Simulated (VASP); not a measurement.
# Si (a cell with a defect) in VASP: single point with LDA

Aim: the single point of Si (a cell with a defect) with LDA.

Everything below comes from runs of VASP 6.6.1. Logs are shortened: lines on timing, memory, paths and dates and some standing lists are left out, and cuts for length are marked.

## (1) The cell of the first run

The cell holds a defect, 17 atoms: a = 7.679 Å, b = 7.679 Å, c = 7.679 Å, α = 60.00°, β = 60.00°, γ = 60.00°.

## (2) Single point, LDA

INCAR

```
PREC = Accurate ; ENCUT = 520
EDIFF = 1E-6 ; ISMEAR = 0
SIGMA = 0.02 ; LREAL = Auto
LASPH = True ; NELM = 60
ALGO = Normal ; ISIF = 2
LWAVE = False ; LCHARG = False
NBANDS = 48
```

KPOINTS

```
regular mesh
0
Gamma
  2 2 2
```

POSCAR

```
Si
1.0
    0.0000000000      5.4300000000      5.4300000000
    5.4300000000      0.0000000000      5.4300000000
    5.4300000000      5.4300000000      0.0000000000
Si
17
Direct
    0.0151998158      0.0150861878     -0.0463349908
    0.1141408840      0.1146620626      0.1216731123
   -0.0014221915     -0.0013741252      0.4934824125
    0.1408731123      0.1411449355      0.5777937385
   -0.0222905157      0.5075941989      0.0049901473
    0.1165357274      0.6480176796      0.1205911602
   -0.0016868324      0.5104720994      0.4926347145
    0.1151865562      0.6259639042      0.6330359116
    0.5074794659     -0.0219194291      0.0051862799
    0.6482435543      0.1165748619      0.1208078269
    0.5101607735     -0.0015935543      0.4928069982
    0.6259029466      0.1150397790      0.6331939227
    0.5097522099      0.5094137201      0.0041899632
    0.6101499079      0.6104171271      0.1699491713
    0.4846177716      0.4845032228      0.5453026703
    0.6256099448      0.6257200737      0.6323968692
    0.3113942910      0.3114535912      1.0656119705
```

Potentials or basis: VASP PAW LDA potentials, release 64 (Si).

The run is started by

```sh
$ cat potpaw_LDA.64/Si/POTCAR > POTCAR
$ mpirun -np 1 vasp_std > vasp.out
```

OUTCAR:

```text
PREC = Accurate
   ENCUT = 520
   EDIFF = 1E-6
   ISMEAR = 0
   LREAL = Auto
   LASPH = True
   NELM = 60
   ISIF = 2

 ion  position               nearest neighbor table
   1  0.015  0.015  0.954-   2 2.32  10 2.32   6 2.32   4 2.36
   2  0.114  0.115  0.122-   1 2.32   3 2.33  17 2.40   5 2.47   9 2.47
   3  0.999  0.999  0.493-   4 2.33   2 2.33   8 2.34  12 2.34
   4  0.141  0.141  0.578-   3 2.33  11 2.33   7 2.33   1 2.36
   5  0.978  0.508  0.005-  14 2.32   8 2.33  17 2.38   2 2.47   6 2.48
   6  0.117  0.648  0.121-   1 2.32   7 2.33  17 2.39  13 2.47   5 2.48
   7  0.998  0.510  0.493-   4 2.33   6 2.33  16 2.34   8 2.34
   8  0.115  0.626  0.633-  15 2.33   5 2.33   3 2.34   7 2.34
   9  0.507  0.978  0.005-  14 2.32  12 2.33  17 2.38   2 2.47  10 2.48
  10  0.648  0.117  0.121-   1 2.32  11 2.33  17 2.39  13 2.46   9 2.48
  11  0.510  0.998  0.493-   4 2.33  10 2.33  16 2.34  12 2.34
  12  0.626  0.115  0.633-  15 2.33   9 2.33   3 2.34  11 2.34
  13  0.510  0.509  0.004-  14 2.32  16 2.33  17 2.39  10 2.46   6 2.47
  14  0.610  0.610  0.170-  13 2.32   5 2.32   9 2.32  15 2.35
  15  0.485  0.485  0.545-  16 2.33   8 2.33  12 2.33  14 2.35
  16  0.626  0.626  0.632-  15 2.33  13 2.33  11 2.34   7 2.34
  17  0.311  0.311  0.066-   9 2.38   5 2.38   6 2.39  10 2.39  13 2.39   2 2.40

  LATTYP: Found a face centered cubic cell.
 ALAT       =    10.8600000000

  Lattice vectors:

 A1 = (   0.0000000000,   5.4300000000,   5.4300000000)
 A2 = (   5.4300000000,   0.0000000000,   5.4300000000)
 A3 = (   5.4300000000,   5.4300000000,   0.0000000000)

Analysis of symmetry for initial positions (statically):
=====================================================================
 Subroutine PRICEL returns:
 Original cell was already a primitive cell.

 Routine SETGRP: Setting up the symmetry group for a
 face centered cubic supercell.

 Subroutine GETGRP returns: Found  1 space group operations
 (whereof  1 operations were pure point group operations)
 out of a pool of 48 trial point group operations.

The static configuration has the point symmetry C_1 .

Analysis of symmetry for dynamics (positions and initial velocities):
=====================================================================
 Subroutine PRICEL returns:
 Original cell was already a primitive cell.

 Routine SETGRP: Setting up the symmetry group for a
 face centered cubic supercell.

 Subroutine GETGRP returns: Found  1 space group operations
 (whereof  1 operations were pure point group operations)
 out of a pool of 48 trial point group operations.

The dynamic configuration has the point symmetry C_1 .

 Subroutine INISYM returns: Found  1 space group operations
 (whereof  1 operations are pure point group operations),
 and found     1 'primitive' translations

----------------------------------------------------------------------------------------

                                     Primitive cell

  volume of cell :     320.2060

  direct lattice vectors                    reciprocal lattice vectors
     0.000000000  5.430000000  5.430000000    -0.092081031  0.092081031  0.092081031
     5.430000000  0.000000000  5.430000000     0.092081031 -0.092081031  0.092081031
     5.430000000  5.430000000  0.000000000     0.092081031  0.092081031 -0.092081031

  length of vectors
     7.679179644  7.679179644  7.679179644     0.159489025  0.159489025  0.159489025

  position of ions in fractional coordinates (direct lattice)
     0.015199816  0.015086188  0.953665009
     0.114140884  0.114662063  0.121673112
     0.998577809  0.998625875  0.493482413
     0.140873112  0.141144936  0.577793738
     0.977709484  0.507594199  0.004990147
     0.116535727  0.648017680  0.120591160
[... 9 lines left out ...]
     0.625609945  0.625720074  0.632396869
     0.311394291  0.311453591  0.065611971

  ion indices of the primitive-cell ions
   primitive index   ion index
                 1           1
                 2           2
                 3           3
                 4           4
                 5           5
                 6           6
[... 9 lines left out ...]
                16          16
                17          17

----------------------------------------------------------------------------------------

 KPOINTS: regular mesh

Automatic generation of k-mesh.
 Grid dimensions read from file:
 generate k-points for:    2    2    2

 Generating k-lattice:

  Cartesian coordinates                     Fractional coordinates (reciprocal lattice)
    -0.046040516  0.046040516  0.046040516     0.500000000  0.000000000  0.000000000
     0.046040516 -0.046040516  0.046040516     0.000000000  0.500000000  0.000000000
     0.046040516  0.046040516 -0.046040516     0.000000000  0.000000000  0.500000000

  Length of vectors
     0.079744512  0.079744512  0.079744512

  Shift w.r.t. Gamma in fractional coordinates (k-lattice)
     0.000000000  0.000000000  0.000000000

 Subroutine IBZKPT returns following result:
 ===========================================

 Found      8 irreducible k-points:

 Following reciprocal coordinates:
            Coordinates               Weight
  0.000000  0.000000  0.000000      1.000000
  0.500000  0.000000  0.000000      1.000000
  0.000000  0.500000  0.000000      1.000000
  0.000000  0.000000  0.500000      1.000000
  0.500000  0.500000  0.500000      1.000000
  0.500000  0.500000  0.000000      1.000000
  0.000000  0.500000  0.500000      1.000000
  0.500000  0.000000  0.500000      1.000000
   k-points           NKPTS =      8   k-points in BZ     NKDIM =      8   number of bands    NBANDS=     48
   number of dos      NEDOS =    301   number of ions     NIONS =     17
   total plane-waves  NPLWV = 216000
   dimension x,y,z NGX =    60 NGY =   60 NGZ =   60
   dimension x,y,z NGXF=   120 NGYF=  120 NGZF=  120
   ions per type =              17
   NGX,Y,Z   is equivalent  to a cutoff of  12.99, 12.99, 12.99 a.u.
   NGXF,Y,Z  is equivalent  to a cutoff of  25.98, 25.98, 25.98 a.u.
 SYSTEM =  unknown system
   PREC   = accura    normal or accurate (medium, high low for compatibility)
   ISTART =      0    job   : 0-new  1-cont  2-samecut
   ICHARG =      2    charge: 1-file 2-atom 10-const
   ISPIN  =      1    spin polarized calculation?
   LNONCOLLINEAR =      F non collinear calculations
   LSORBIT =      F    spin-orbit coupling
   LASPH  =      T    aspherical Exc in radial PAW
   ENCUT  =  520.0 eV  38.22 Ry    6.18 a.u.  14.28 14.28 14.28*2*pi/ulx,y,z
   NELM   =     60;   NELMIN=  2; NELMDL= -5     # of ELM steps
   EDIFF  = 0.1E-05   stopping-criterion for ELM
   LREAL  =      T    real-space projection
   EDIFFG = 0.1E-04   stopping-criterion for IOM
   NSW    =      0    number of steps for IOM
   IBRION =     -1    ionic relax: 0-MD 1-quasi-New 2-CG
   NFREE  =      0    steps in history (QN), initial steepest desc. (CG)
   ISIF   =      2    stress and relaxation
   ISYM   =      2    0-nonsym 1-usesym 2-fastsym
   POTIM  = 0.5000    time-step for ionic-motion
   TEBEG  =    0.0;   TEEND  =   0.0 temperature during run
   PSTRESS=    0.0 pullay stress
   NELECT =      68.0000    total number of electrons
   NUPDOWN=      -1.0000    fix difference up-down
   EMIN   =  10.00;   EMAX   =-10.00  energy-range for DOS
   EFERMI =   0.00;   METHOD = LEGACY
   ISMEAR =     0;   SIGMA  =   0.02  broadening in eV -4-tet -1-fermi 0-gaus
   EFERMI_NEDOS =   21; number of points for ismear=-14 and -15
   IALGO  =     38    algorithm
   IMIX   =      4    mixing-type and parameters
     AMIX     =   0.40;   BMIX     =  1.00
     AMIX_MAG =   1.60;   BMIX_MAG =  1.00
  volume/ion in A,a.u.               =      18.84       127.11
  Fermi-wavevector in a.u.,A,eV,Ry     =   0.976715  1.845724 12.979587  0.953973
  Thomas-Fermi vector in A             =   2.107356
   LORBIT       =      0    0 simple, 1 ext, 2 COOP (PROOUT), +10 PAW based schemes
   GGA     = CA    functional components
   LHFCALC =     F    Hartree Fock is set to
   AEXX    =    0.0000 exact exchange contribution
   IVDW    =     0    specifies the selected vdW correction
   LEPSILON=     F    determine dielectric tensor
   LRPA    =     F    only Hartree local field effects (RPA)
 non-spin polarized calculation
 Gauss-broadening in eV      SIGMA  =   0.02
  energy-cutoff  :      520.00
  volume of cell :      320.21
 maximum number of plane-waves:      8646
 NGX is ok and might be reduce to    60
   NGX = 29   NGY = 29   NGZ = 29

 number of electron      68.0000000 magnetization

 Free energy of the ion-electron system (eV)
  ---------------------------------------------------
  ext. energy  EPLUGINS =         0.00000000
  ---------------------------------------------------
  free energy    TOTEN  =       -97.24036388 eV

  energy without entropy =      -97.23862196  energy(sigma->0) =      -97.23949292

 E-fermi :   6.6352     XC(G=0):  -9.8606

 val. band max:        6.6212598919   @ k =   0.0000   0.0000   0.0000
 cond. band min:       6.6492620989   @ k =   0.0000   0.0000   0.0000
 fundamental gap:      0.0280022069
 Fermi energy:         6.6352268369

 k-point     1 :       0.0000    0.0000    0.0000
  band No.  band energies     occupation
      1      -6.2729      2.00000
      2      -3.9726      2.00000
      3      -3.6840      2.00000
      4      -3.6717      2.00000
      5      -3.4513      2.00000
      6      -2.5929      2.00000
[... 38 lines left out ...]
     45       8.6917      0.00000
     46       8.7150      0.00000

 k-point     2 :       0.5000    0.0000    0.0000
  band No.  band energies     occupation
      1      -5.8038      2.00000
      2      -5.0465      2.00000
      3      -3.7009      2.00000
      4      -3.4890      2.00000
      5      -3.2323      2.00000
      6      -3.0781      2.00000
[... 38 lines left out ...]
     45       9.4221      0.00000
     46      10.0239      0.00000

 k-point     3 :       0.0000    0.5000    0.0000
  band No.  band energies     occupation
      1      -5.8043      2.00000
      2      -5.0451      2.00000
      3      -3.7006      2.00000
      4      -3.4909      2.00000
      5      -3.2314      2.00000
      6      -3.0796      2.00000
[... 38 lines left out ...]
     45       9.4234      0.00000
     46      10.0243      0.00000

 k-point     4 :       0.0000    0.0000    0.5000
  band No.  band energies     occupation
      1      -5.8793      2.00000
      2      -4.9283      2.00000
      3      -3.4653      2.00000
      4      -3.4500      2.00000
      5      -3.4305      2.00000
      6      -3.0609      2.00000
[... 38 lines left out ...]
     45       9.7198      0.00000
     46      10.1746      0.00000

 k-point     5 :       0.5000    0.5000    0.5000
  band No.  band energies     occupation
      1      -5.8015      2.00000
      2      -5.0522      2.00000
      3      -3.7022      2.00000
      4      -3.4807      2.00000
      5      -3.2364      2.00000
      6      -3.0721      2.00000
[... 38 lines left out ...]
     45       9.4157      0.00000
     46      10.0211      0.00000

 k-point     6 :       0.5000    0.5000    0.0000
  band No.  band energies     occupation
      1      -5.6731      2.00000
      2      -4.7676      2.00000
      3      -4.1082      2.00000
      4      -3.9242      2.00000
      5      -3.8515      2.00000
      6      -3.6890      2.00000
[... 38 lines left out ...]
     45      10.2807      0.00000
     46      10.3644      0.00000

 k-point     7 :       0.0000    0.5000    0.5000
  band No.  band energies     occupation
      1      -5.6760      2.00000
      2      -4.7587      2.00000
      3      -4.1073      2.00000
      4      -3.9313      2.00000
      5      -3.8459      2.00000
      6      -3.6950      2.00000
[... 38 lines left out ...]
     45      10.2847      0.00000
     46      10.3637      0.00000

 k-point     8 :       0.5000    0.0000    0.5000
  band No.  band energies     occupation
      1      -5.6754      2.00000
      2      -4.7605      2.00000
      3      -4.1074      2.00000
      4      -3.9302      2.00000
      5      -3.8468      2.00000
      6      -3.6938      2.00000
[... 38 lines left out ...]
     45      10.2841      0.00000
     46      10.3639      0.00000
 [bands above 46 left out]

------------------------ aborting loop because EDIFF is reached ----------------------------------------

  FORCE on cell =-STRESS in cart. coord.  units (eV):
  Direction    XX          YY          ZZ          XY          YZ          ZX
  --------------------------------------------------------------------------------------
  -------------------------------------------------------------------------------------
  Total        2.7540106      2.7915321      2.9535169     -0.7787620      1.0393108      0.9863856
  in kB       13.7799204     13.9676622     14.7781667     -3.8966001      5.2002779      4.9354621
  external PRESSURE =      14.1752498 kB  Pullay stress =       0.0000000 kB

 VOLUME and BASIS-vectors are now :
 -----------------------------------------------------------------------------
  energy-cutoff  :      520.00
  volume of cell :      320.21
      direct lattice vectors                 reciprocal lattice vectors
     0.000000000  5.430000000  5.430000000    -0.092081031  0.092081031  0.092081031
     5.430000000  0.000000000  5.430000000     0.092081031 -0.092081031  0.092081031
     5.430000000  5.430000000  0.000000000     0.092081031  0.092081031 -0.092081031

 POSITION                                       TOTAL-FORCE (eV/Angst)
 -----------------------------------------------------------------------------------
      5.26032      5.26094      0.16445        -0.003461     -0.003468      0.005744
      1.28330      1.28047      1.24240        -0.000854     -0.004513     -0.006422
      8.10215      8.10189     10.84482         0.002149      0.002119      0.001024
      3.90384      3.90236      1.53136        -0.002187     -0.001746      0.002735
      2.78333      5.33606      8.06520        -0.013144     -0.002232     -0.006827
      4.17355      1.28760      4.15153        -0.008488      0.014527      0.002566
[... 9 lines left out ...]
      6.83157      6.83098      6.79472         0.003150      0.002746      0.003101
      2.04747      2.04714      3.38206         0.003174      0.003633     -0.004101
 -----------------------------------------------------------------------------------
    total drift:                               -0.003711     -0.002731      0.003408

  FREE ENERGIE OF THE ION-ELECTRON SYSTEM (eV)
  ---------------------------------------------------
  free  energy   TOTEN  =       -97.2403638763 eV

  energy  without entropy=      -97.2386219618  energy(sigma->0) =      -97.23949292
```

It took 3.4 min on 1 thread of AMD EPYC 7R43 (Zen 3), shared host; peak memory 0.34 GiB.

Results:

| Item | Value |
| --- | --- |
| Free energy | -97.2404 eV |
| Pressure | 1.4 GPa |
| Largest force | 0.017 eV/Å |
| Band gap on the k mesh | zero (band 34 reaches 6.68 eV, above the bottom of band 35 at 6.62 eV) |

Forces on the atoms (eV/Å):
```
Si  -0.003 -0.003  0.006
Si  -0.001 -0.005 -0.006
Si   0.002  0.002  0.001
Si  -0.002 -0.002  0.003
Si  -0.013 -0.002 -0.007
Si  -0.008  0.015  0.003
Si   0.000  0.000 -0.002
Si   0.005 -0.004 -0.003
Si   0.001 -0.013 -0.003
Si   0.015 -0.005  0.006
Si   0.000 -0.001 -0.002
Si  -0.004  0.005 -0.003
Si   0.002  0.006  0.015
Si  -0.001  0.001 -0.004
Si   0.001  0.001 -0.002
Si   0.003  0.003  0.003
Si   0.003  0.004 -0.004
```

Levels at points of the mesh, in eV from the Fermi level:
```
           k point  band 30  band 31  band 32  band 33  band 34  band 35  band 36  band 37  band 38  band 39
(0.00, 0.00, 0.00)    -1.45    -1.40    -0.62    -0.62    -0.44    -0.01     0.01     0.24     0.24     0.82
(0.50, 0.00, 0.00)    -1.34    -1.30    -1.29    -0.83    -0.30     0.30     0.64     0.95     1.09     1.34
(0.00, 0.50, 0.00)    -1.35    -1.30    -1.30    -0.83    -0.30     0.30     0.64     0.95     1.09     1.34
(0.00, 0.00, 0.50)    -1.38    -1.35    -1.20    -1.20     0.04     0.48     0.51     1.16     1.17     1.25
(0.50, 0.50, 0.50)    -1.34    -1.31    -1.28    -0.83    -0.29     0.29     0.64     0.94     1.09     1.34
(0.50, 0.50, 0.00)    -1.84    -1.82    -1.65    -0.37    -0.26     0.58     1.39     1.51     1.64     2.02
(0.00, 0.50, 0.50)    -1.83    -1.82    -1.66    -0.39    -0.25     0.57     1.39     1.51     1.63     2.03
(0.50, 0.00, 0.50)    -1.83    -1.82    -1.66    -0.38    -0.26     0.57     1.39     1.51     1.63     2.02
```

Caveat: the k points lie up to 0.50 Å⁻¹ apart.
